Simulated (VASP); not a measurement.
PbBrF: single point with PBE

The system is PbBrF, a slab with vacuum.

```
Pb F Br
1.0
    -7.57282    0.00000    0.00000
    -0.00536    4.13246    0.00000
     0.00000    0.00000  -15.45782
Pb F Br
4 4 4
Cartesian
  -6.3809 2.3973 -14.8070
  -6.0007 1.7849 -10.4271
  -1.5099 0.0661 -12.3210
  -1.3997 4.1125 -7.9598
  -0.0174 0.0084 -14.4297
  -7.4416 4.1114 -10.1520
  -0.1867 2.1086 -12.7351
  -0.0492 1.9312 -8.3733
  -2.4328 2.0481 -14.5611
  -2.7108 2.2366 -10.3430
  -4.8904 0.3658 -12.4572
  -4.9753 0.3369 -8.3915
```

The cell was built by a generator and needn't be a form met in nature.

| Quantity | Value |
| --- | --- |
| Program | VASP 6.6.1 |
| Task | single point |
| Functional | PBE |
| Potentials or basis | VASP PAW PBE potentials, release 64 (Pb_d, F, Br) |
| Cutoff | 520 eV |
| k mesh | 2 × 4 × 1 |
| Occupations | methfessel-paxton, width 0.15 eV |
| Spin | no spin polarisation |

```yaml
Largest_force: 2.204 eV/Å
Band_gap_on_the_k_mesh: 1.78 eV, direct
```

Forces in eV/Å, atoms in the order of the input:
```
Pb  -0.444 -0.841  1.529
Pb  -0.509  1.496  0.567
Pb  -0.264 -0.030 -0.795
Pb   0.764 -0.080 -2.066
F    0.535  0.768 -0.601
F   -1.040 -0.171 -0.024
F    1.180  0.133  0.159
F   -1.205  0.226  1.013
Br  -0.522  0.154 -0.425
Br   0.333  0.036  0.880
Br   0.233 -0.942 -1.543
Br   0.939 -0.749  1.307
```

Levels at points of the mesh, in eV from the valence-band top:
```
           k point  band 52  band 53  band 54  band 55  band 56  band 57  band 58  band 59  band 60  band 61
(0.00, 0.00, 0.00)    -0.66    -0.45    -0.26    -0.24    -0.01     1.81     2.24     2.55     2.97     4.19
(0.50, 0.00, 0.00)    -0.60    -0.44    -0.31    -0.05     0.00     1.78     2.01     2.16     2.45     3.48
(0.00, 0.50, 0.00)    -0.96    -0.63    -0.45    -0.34    -0.21     1.87     2.14     2.35     2.51     3.53
(0.50, 0.50, 0.00)    -0.84    -0.71    -0.41    -0.36    -0.25     1.80     1.97     2.30     2.45     3.17
```

It took 7.7 min on 1 thread of Intel(R) Xeon(R) Platinum 8559C (Emerald Rapids), on a shared host, peak memory 0.57 GiB.

Caveat: spin-orbit coupling is left out, which as a rule narrows the gap of such compounds by several tenths of an eV. As with any semilocal functional, this PBE gap is likely too small.
